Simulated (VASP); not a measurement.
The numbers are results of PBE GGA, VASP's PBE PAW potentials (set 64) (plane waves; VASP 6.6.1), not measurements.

Input for VASP

### INCAR
```
# general
SYSTEM  = Ba
PREC    = Accurate
ENCUT   = 400
LREAL   = .FALSE.
LASPH   = .TRUE.

# electronic loop
EDIFF   = 1E-6
NELM    = 100
ALGO    = Normal
LMAXMIX = 4

# smearing
ISMEAR  = 1
SIGMA   = 0.1

# functional
GGA     = PE

# ions
ISIF    = 2

# output
LWAVE   = .FALSE.
LCHARG  = .FALSE.
```

KPOINTS:
```
Automatic mesh
0
Gamma
9 9 9
0 0 0
```

POSCAR:
```
Ba
4.4343960
 -0.5773503314   0.5773503314   0.5773503314
  0.5773503314  -0.5773503314   0.5773503314
  0.5773503314   0.5773503314  -0.5773503314
Ba
1
direct
  0.0000000000   0.0000000000   0.0000000000
```

POTCAR, in this order: Ba_sv (PBE.64 set). Program: vasp_std.

What VASP printed:

OSZICAR:
```
       N       E                     dE             d eps       ncg     rms          rms(c)
DAV:   1     0.512753839695E+02    0.51275E+02   -0.36570E+03   630   0.728E+02
DAV:   2     0.369880635435E+00   -0.50906E+02   -0.50142E+02   733   0.142E+02
DAV:   3    -0.183562889667E+01   -0.22055E+01   -0.22016E+01   766   0.332E+01
DAV:   4    -0.190008179739E+01   -0.64453E-01   -0.64426E-01  1067   0.518E+00
DAV:   5    -0.190033602046E+01   -0.25422E-03   -0.25420E-03   818   0.224E-01    0.153E+00
DAV:   6    -0.190098494074E+01   -0.64892E-03   -0.25069E-03   856   0.583E-01    0.914E-01
DAV:   7    -0.190208287183E+01   -0.10979E-02   -0.60913E-03   697   0.962E-01    0.420E-02
DAV:   8    -0.190224190681E+01   -0.15903E-03   -0.33582E-04  1005   0.119E-01    0.262E-02
DAV:   9    -0.190225084481E+01   -0.89380E-05   -0.79604E-06   876   0.298E-02    0.854E-03
DAV:  10    -0.190225403015E+01   -0.31853E-05   -0.68349E-06   781   0.198E-02    0.131E-03
DAV:  11    -0.190225399806E+01    0.32089E-07   -0.30578E-07   397   0.551E-03
   1 F= -.19022540E+01 E0= -.19018723E+01  d E =-.114503E-02
```

### OUTCAR
```
------------------------ aborting loop because EDIFF is reached ----------------------------------------
  FORCE on cell =-STRESS in cart. coord.  units (eV):
  Direction    XX          YY          ZZ          XY          YZ          ZX
  --------------------------------------------------------------------------------------
  Total       -0.1815192     -0.1815192     -0.1815192      0.0000000      0.0000000      0.0000000
  in kB       -4.3326289     -4.3326289     -4.3326289      0.0000000      0.0000000      0.0000000
  external PRESSURE =      -4.3326289 kB  Pullay stress =       0.0000000 kB
  volume of cell :       67.12
      direct lattice vectors                 reciprocal lattice vectors
    -2.560200000  2.560200000  2.560200000     0.000000000  0.195297242  0.195297242
     2.560200000 -2.560200000  2.560200000     0.195297242  0.000000000  0.195297242
     2.560200000  2.560200000 -2.560200000     0.195297242  0.195297242  0.000000000
 POSITION                                       TOTAL-FORCE (eV/Angst)
 -----------------------------------------------------------------------------------
      0.00000      0.00000      0.00000         0.000000     -0.000000      0.000000
 -----------------------------------------------------------------------------------
    total drift:                               -0.000000     -0.000000      0.000000
  FREE ENERGIE OF THE ION-ELECTRON SYSTEM (eV)
  ---------------------------------------------------
  free  energy   TOTEN  =        -1.9022539981 eV

  energy  without entropy=       -1.9011089701  energy(sigma->0) =       -1.90187232
```
(Selected blocks of OUTCAR.)

### OUTCAR
```
 val. band max:        1.3640113871   @ k =  -0.4444  -0.4444   0.2222

 cond. band min:       1.4693579658   @ k =  -0.3333  -0.4444   0.1111


 Fermi energy:         1.4663647607

 k-point     1 :       0.0000    0.0000    0.0000
  band No.  band energies     occupation
      1     -27.5555      2.00000
      2     -12.5360      2.00000
      3     -12.5360      2.00000
      4     -12.5360      2.00000
      5      -1.2732      2.00000
      6       3.1996     -0.00000
      7       3.1996     -0.00000
      8       3.1996     -0.00000
      9       4.5186      0.00000

 k-point     2 :       0.1111    0.0000    0.0000
  band No.  band energies     occupation
      1     -27.5517      2.00000
      2     -12.5823      2.00000
      3     -12.5505      2.00000
      4     -12.5362      2.00000
      5      -1.0607      2.00000
      6       3.0313     -0.00000
      7       3.0929     -0.00000
      8       3.4170     -0.00000
      9       4.2885      0.00000

 k-point     3 :       0.2222    0.0000    0.0000
  band No.  band energies     occupation
      1     -27.5421      2.00000
      2     -12.6961      2.00000
      3     -12.5869      2.00000
      4     -12.5367      2.00000
      5      -0.4928      2.00000
      6       2.6744     -0.00000
      7       2.6748     -0.00000
      8       4.0499      0.00000
      9       4.2418      0.00000

 k-point     4 :       0.3333    0.0000    0.0000
  band No.  band energies     occupation
      1     -27.5311      2.00000
      2     -12.8204      2.00000
      3     -12.6276      2.00000
      4     -12.5374      2.00000
      5       0.1846      2.00000
      6       2.3382     -0.00000
      7       2.3464     -0.00000
      8       4.4430      0.00000
      9       4.7202      0.00000

 k-point     5 :       0.4444    0.0000    0.0000
  band No.  band energies     occupation
      1     -27.5239      2.00000
      2     -12.8987      2.00000
      3     -12.6539      2.00000
...
```

Unless said otherwise, spin-orbit coupling is left out, though it shifts the bands of the heavy elements here.

The crystal is Ba in the bcc structure, a metal: the "val. band max" and "cond. band min" above are only the mesh's levels nearest the Fermi energy, not the edges of a gap. The cell was not relaxed at this level.
